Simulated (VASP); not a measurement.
# TiNb3 (R-3m) in VASP: notebook

The runs below take TiNb3 through single point, relaxation of volume and atoms at fixed shape, with PBEsol.

Everything below comes from runs of VASP 6.6.1. Logs are shortened: lines on timing, memory, paths and dates and some standing lists are left out, and cuts for length are marked.

## 1. The cell of the first run

It takes space group R-3m (No. 166, trigonal). The conventional cell has a = 9.207 Å, b = 9.207 Å, c = 2.819 Å, α = 90.00°, β = 90.00°, γ = 120.00°. Within 3.7 Å of Nb (site symmetry 2/m) lie 10 Nb at 2.82 to 3.26 Å and 4 Ti at 2.82 to 3.26 Å. Within 3.7 Å of Ti (site symmetry -3m) lie 12 Nb at 2.82 to 3.26 Å and 2 Ti at 2.82 Å.

## 2. Single point, PBEsol

Contents of INCAR:

```
SYSTEM = TiNb3
ALGO = Normal ; EDIFF = 1E-6
ENCUT = 500 ; GGA = PS
GGA_COMPAT = .FALSE. ; ISIF = 2
ISMEAR = 0 ; LASPH = .TRUE.
LCHARG = .FALSE. ; LREAL = .FALSE.
LWAVE = .FALSE. ; NBANDS = 61
NELM = 120 ; PREC = Accurate
SIGMA = 0.1
```

Contents of KPOINTS:

```
k-points
0
G
  5 5 5
  0 0 0
```

Contents of POSCAR:

```
TiNb3
1.0
   -3.2551594280      3.2551594280      3.2551594280
    3.2551594280     -3.2551594280      3.2551594280
    3.2551594280      3.2551594280     -3.2551594280
Nb Ti
6 2
Direct
    0.0000000000      0.0000000000      0.0000000000
    0.0000000000      0.0000000000      0.5000000000
    0.0000000000      0.5000000000      0.5000000000
    0.5000000000      0.0000000000      0.0000000000
    0.5000000000      0.5000000000      0.0000000000
    0.5000000000      0.5000000000      0.5000000000
    0.0000000000      0.5000000000      0.0000000000
    0.5000000000      0.0000000000      0.5000000000
```

Potentials or basis: VASP PAW PBE potentials, release 64 (Nb_sv, Ti_sv).

Command:

```
$ cat potpaw_PBE.64/Nb_sv/POTCAR potpaw_PBE.64/Ti_sv/POTCAR > POTCAR
$ mpirun -np 1 vasp_std > vasp.out
```

OUTCAR:

```text
SYSTEM = TiNb3
   EDIFF = 1E-6
   ENCUT = 500
   GGA = PS
   ISIF = 2
   ISMEAR = 0
   LASPH = .TRUE.
   LREAL = .FALSE.
   NELM = 120
   PREC = Accurate

 ion  position               nearest neighbor table
   1  0.000  0.000  0.000-   2 2.82   4 2.82   6 2.82   7 2.82   2 2.82   7 2.82   4 2.82   6 2.82

   2  0.000  0.000  0.500-   1 2.82   3 2.82   5 2.82   8 2.82   1 2.82   3 2.82   8 2.82   5 2.82

   3  0.000  0.500  0.500-   2 2.82   4 2.82   6 2.82   7 2.82   7 2.82   2 2.82   6 2.82   4 2.82

   4  0.500  0.000  0.000-   1 2.82   3 2.82   5 2.82   8 2.82   8 2.82   5 2.82   1 2.82   3 2.82

   5  0.500  0.500  0.000-   2 2.82   4 2.82   6 2.82   7 2.82   6 2.82   4 2.82   7 2.82   2 2.82

   6  0.500  0.500  0.500-   1 2.82   3 2.82   5 2.82   8 2.82   5 2.82   8 2.82   3 2.82   1 2.82

   7  0.000  0.500  0.000-   1 2.82   3 2.82   5 2.82   8 2.82   3 2.82   1 2.82   5 2.82   8 2.82

   8  0.500  0.000  0.500-   2 2.82   4 2.82   6 2.82   7 2.82   4 2.82   6 2.82   2 2.82   7 2.82

  LATTYP: Found a body centered cubic cell.
 ALAT       =     6.5103188560

  Lattice vectors:

 A1 = (  -3.2551594280,   3.2551594280,   3.2551594280)
 A2 = (   3.2551594280,  -3.2551594280,   3.2551594280)
 A3 = (   3.2551594280,   3.2551594280,  -3.2551594280)

Analysis of symmetry for initial positions (statically):
=====================================================================
 Subroutine PRICEL returns following result:

  LATTYP: Found a trigonal (rhomboedric) cell.
 ALAT       =     5.3980712277
 COS(alpha) =    -0.4545454545

  Lattice vectors:

 A1 = (   1.6275797140,  -4.8827391420,   1.6275797140)
 A2 = (  -4.8827391420,   1.6275797140,   1.6275797140)
 A3 = (   1.6275797140,   1.6275797140,  -4.8827391420)

   2 primitive cells build up your supercell.

 Routine SETGRP: Setting up the symmetry group for a
 body centered cubic supercell.

 Subroutine GETGRP returns: Found 12 space group operations
 (whereof  4 operations were pure point group operations)
 out of a pool of 48 trial point group operations.

The static configuration has the point symmetry C_2h.
 The point group associated with its full space group is D_3d.

Analysis of symmetry for dynamics (positions and initial velocities):
=====================================================================
 Subroutine PRICEL returns following result:

  LATTYP: Found a trigonal (rhomboedric) cell.
 ALAT       =     5.3980712277
 COS(alpha) =    -0.4545454545

  Lattice vectors:

 A1 = (   1.6275797140,  -4.8827391420,   1.6275797140)
 A2 = (  -4.8827391420,   1.6275797140,   1.6275797140)
 A3 = (   1.6275797140,   1.6275797140,  -4.8827391420)

   2 primitive cells build up your supercell.

 Routine SETGRP: Setting up the symmetry group for a
 body centered cubic supercell.

 Subroutine GETGRP returns: Found 12 space group operations
 (whereof  4 operations were pure point group operations)
 out of a pool of 48 trial point group operations.

The dynamic configuration has the point symmetry C_2h.
 The point group associated with its full space group is D_3d.

 Subroutine INISYM returns: Found 12 space group operations
 (whereof  4 operations are pure point group operations),
 and found     2 'primitive' translations

----------------------------------------------------------------------------------------

                                     Primitive cell

  volume of cell :      68.9837

  direct lattice vectors                    reciprocal lattice vectors
     1.627579714 -4.882739142  1.627579714    -0.153602308 -0.307204615 -0.153602308
    -4.882739142  1.627579714  1.627579714    -0.307204615 -0.153602308 -0.153602308
     1.627579714  1.627579714 -4.882739142    -0.153602308 -0.153602308 -0.307204615

  length of vectors
     5.398071228  5.398071228  5.398071228     0.376247277  0.376247277  0.376247277

  position of ions in fractional coordinates (direct lattice)
     0.000000000  0.000000000  0.000000000
     0.500000000  0.500000000  0.000000000
     0.500000000  0.000000000  0.500000000
     1.000000000  0.500000000  0.500000000

  ion indices of the primitive-cell ions
   primitive index   ion index
                 1           1
                 2           2
                 3           4
                 4           7

----------------------------------------------------------------------------------------

 KPOINTS: k-points

Automatic generation of k-mesh.
 Grid dimensions read from file:
 generate k-points for:    5    5    5

 Generating k-lattice:

  Cartesian coordinates                     Fractional coordinates (reciprocal lattice)
     0.000000000  0.030720462  0.030720462     0.200000000  0.000000000  0.000000000
     0.030720462  0.000000000  0.030720462     0.000000000  0.200000000  0.000000000
     0.030720462  0.030720462  0.000000000     0.000000000  0.000000000  0.200000000

  Length of vectors
     0.043445293  0.043445293  0.043445293

  Shift w.r.t. Gamma in fractional coordinates (k-lattice)
     0.000000000  0.000000000  0.000000000

 Subroutine IBZKPT returns following result:
 ===========================================

 Found     19 irreducible k-points:

 Following reciprocal coordinates:
            Coordinates               Weight
  0.000000  0.000000  0.000000      1.000000
  0.200000  0.000000  0.000000      6.000000
  0.200000  0.000000 -0.200000      6.000000
  0.400000  0.000000  0.000000      6.000000
  0.400000  0.000000 -0.400000      6.000000
  0.200000  0.200000  0.000000      6.000000
[... 11 lines left out ...]
  0.400000  0.400000  0.400000      2.000000
 -0.400000  0.400000  0.400000      6.000000
   k-points           NKPTS =     19   k-points in BZ     NKDIM =     19   number of bands    NBANDS=     61
   number of dos      NEDOS =    301   number of ions     NIONS =      8
   total plane-waves  NPLWV =  74088
   dimension x,y,z NGX =    42 NGY =   42 NGZ =   42
   dimension x,y,z NGXF=    84 NGYF=   84 NGZF=   84
   ions per type =               6   2
   NGX,Y,Z   is equivalent  to a cutoff of  12.38, 12.38, 12.38 a.u.
   NGXF,Y,Z  is equivalent  to a cutoff of  24.77, 24.77, 24.77 a.u.
 SYSTEM =  TiNb3
   PREC   = accura    normal or accurate (medium, high low for compatibility)
   ISTART =      0    job   : 0-new  1-cont  2-samecut
   ICHARG =      2    charge: 1-file 2-atom 10-const
   ISPIN  =      1    spin polarized calculation?
   LNONCOLLINEAR =      F non collinear calculations
   LSORBIT =      F    spin-orbit coupling
   LASPH  =      T    aspherical Exc in radial PAW
   ENCUT  =  500.0 eV  36.75 Ry    6.06 a.u.  10.28 10.28 10.28*2*pi/ulx,y,z
   NELM   =    120;   NELMIN=  2; NELMDL= -5     # of ELM steps
   EDIFF  = 0.1E-05   stopping-criterion for ELM
   LREAL  =      F    real-space projection
[... 7 lines left out ...]
   TEBEG  =    0.0;   TEEND  =   0.0 temperature during run
   PSTRESS=    0.0 pullay stress
   NELECT =     102.0000    total number of electrons
   NUPDOWN=      -1.0000    fix difference up-down
   EMIN   =  10.00;   EMAX   =-10.00  energy-range for DOS
   EFERMI =   0.00;   METHOD = LEGACY
   ISMEAR =     0;   SIGMA  =   0.10  broadening in eV -4-tet -1-fermi 0-gaus
   EFERMI_NEDOS =   21; number of points for ismear=-14 and -15
   IALGO  =     38    algorithm
   IMIX   =      4    mixing-type and parameters
     AMIX     =   0.40;   BMIX     =  1.00
     AMIX_MAG =   1.60;   BMIX_MAG =  1.00
  volume/ion in A,a.u.               =      17.25       116.38
  Fermi-wavevector in a.u.,A,eV,Ry     =   1.480298  2.797359 29.814223  2.191284
  Thomas-Fermi vector in A             =   2.594350
   LORBIT       =      0    0 simple, 1 ext, 2 COOP (PROOUT), +10 PAW based schemes
   GGA     = PS    functional components
   LHFCALC =     F    Hartree Fock is set to
   AEXX    =    0.0000 exact exchange contribution
   IVDW    =     0    specifies the selected vdW correction
   LEPSILON=     F    determine dielectric tensor
   LRPA    =     F    only Hartree local field effects (RPA)
 non-spin polarized calculation
 Gauss-broadening in eV      SIGMA  =   0.10
  energy-cutoff  :      500.00
  volume of cell :      137.97
 maximum number of plane-waves:      3516
 NGX is ok and might be reduce to    42
   NGX = 21   NGY = 21   NGZ = 21

 number of electron     101.9999991 magnetization

 Free energy of the ion-electron system (eV)
  ---------------------------------------------------
  ext. energy  EPLUGINS =         0.00000000
  ---------------------------------------------------
  free energy    TOTEN  =       -82.23702974 eV

  energy without entropy =      -82.18317564  energy(sigma->0) =      -82.21010269

 E-fermi :  10.7959     XC(G=0): -12.5684

 val. band max:       10.7629474324   @ k =   0.4000  -0.2000  -0.2000
 cond. band min:      10.8102160524   @ k =  -0.4000   0.4000   0.2000
 fundamental gap:      0.0472686200
 Fermi energy:        10.7959138313

 k-point     1 :       0.0000    0.0000    0.0000
  band No.  band energies     occupation
      1     -45.4201      2.00000
      2     -45.3589      2.00000
      3     -43.4149      2.00000
      4     -43.1979      2.00000
      5     -43.1979      2.00000
      6     -43.1979      2.00000
[... 53 lines left out ...]
     60      13.7870      0.00000
     61      14.1326      0.00000

 k-point     2 :       0.2000    0.0000    0.0000
  band No.  band energies     occupation
      1     -45.4141      2.00000
      2     -45.3645      2.00000
      3     -43.3935      2.00000
      4     -43.2174      2.00000
      5     -43.1981      2.00000
      6     -43.1981      2.00000
[... 53 lines left out ...]
     60      13.7598      0.00000
     61      13.7836      0.00000

 k-point     3 :       0.2000    0.0000   -0.2000
  band No.  band energies     occupation
      1     -45.4194      2.00000
      2     -45.3586      2.00000
      3     -43.3979      2.00000
      4     -43.2169      2.00000
      5     -43.1981      2.00000
      6     -43.1981      2.00000
[... 1013 lines left out ...]
     60      12.6769      0.00000
     61      12.7850      0.00000

 k-point    19 :      -0.4000    0.4000    0.4000
  band No.  band energies     occupation
      1     -45.3971      2.00000
      2     -45.3785      2.00000
      3     -43.2792      2.00000
      4     -43.2209      2.00000
      5     -43.2209      2.00000
      6     -43.1946      2.00000
[... 53 lines left out ...]
     60      12.1810      0.00000
     61      12.4513      0.00000

------------------------ aborting loop because EDIFF is reached ----------------------------------------

  FORCE on cell =-STRESS in cart. coord.  units (eV):
  Direction    XX          YY          ZZ          XY          YZ          ZX
  --------------------------------------------------------------------------------------
  -------------------------------------------------------------------------------------
  Total       -0.2885316     -0.2885316     -0.2885316     -0.2272061     -0.2272061     -0.2272061
  in kB       -3.3506357     -3.3506357     -3.3506357     -2.6384797     -2.6384797     -2.6384797
  external PRESSURE =      -3.3506357 kB  Pullay stress =       0.0000000 kB

 VOLUME and BASIS-vectors are now :
 -----------------------------------------------------------------------------
  energy-cutoff  :      500.00
  volume of cell :      137.97
      direct lattice vectors                 reciprocal lattice vectors
    -3.255159428  3.255159428  3.255159428     0.000000000  0.153602308  0.153602308
     3.255159428 -3.255159428  3.255159428     0.153602308  0.000000000  0.153602308
     3.255159428  3.255159428 -3.255159428     0.153602308  0.153602308  0.000000000

 POSITION                                       TOTAL-FORCE (eV/Angst)
 -----------------------------------------------------------------------------------
      0.00000      0.00000      0.00000        -0.000000     -0.000000      0.000000
      1.62758      1.62758     -1.62758        -0.000000      0.000000      0.000000
      3.25516      0.00000      0.00000         0.000000      0.000000     -0.000000
     -1.62758      1.62758      1.62758        -0.000000     -0.000000      0.000000
      0.00000      0.00000      3.25516         0.000000     -0.000000     -0.000000
      1.62758      1.62758      1.62758         0.000000      0.000000     -0.000000
      1.62758     -1.62758      1.62758         0.000000     -0.000000     -0.000000
      0.00000      3.25516      0.00000        -0.000000     -0.000000     -0.000000
 -----------------------------------------------------------------------------------
    total drift:                               -0.000000     -0.000000      0.000000

  FREE ENERGIE OF THE ION-ELECTRON SYSTEM (eV)
  ---------------------------------------------------
  free  energy   TOTEN  =       -82.2370297385 eV

  energy  without entropy=      -82.1831756406  energy(sigma->0) =      -82.21010269
```

Run time: 99 s. Hardware: 1 thread of Intel Xeon 6975P-C (Granite Rapids), shared host; peak memory 0.32 GiB.

Results:

* Free energy: -82.2370 eV
* Pressure: -0.3 GPa
* Band gap on the k mesh: zero (bands 51 and 52 overlap by 2.47 eV)

Stress tensor (GPa, compression positive):
```
-0.34 -0.26 -0.26
-0.26 -0.34 -0.26
-0.26 -0.26 -0.34
```

Caveat: the PAW data sets were made with another functional, which shifts forces and pressure a little.

(Continued in part 2 of 2.)

The gap in the log of VASP goes by the Fermi energy; the results here count the filled bands.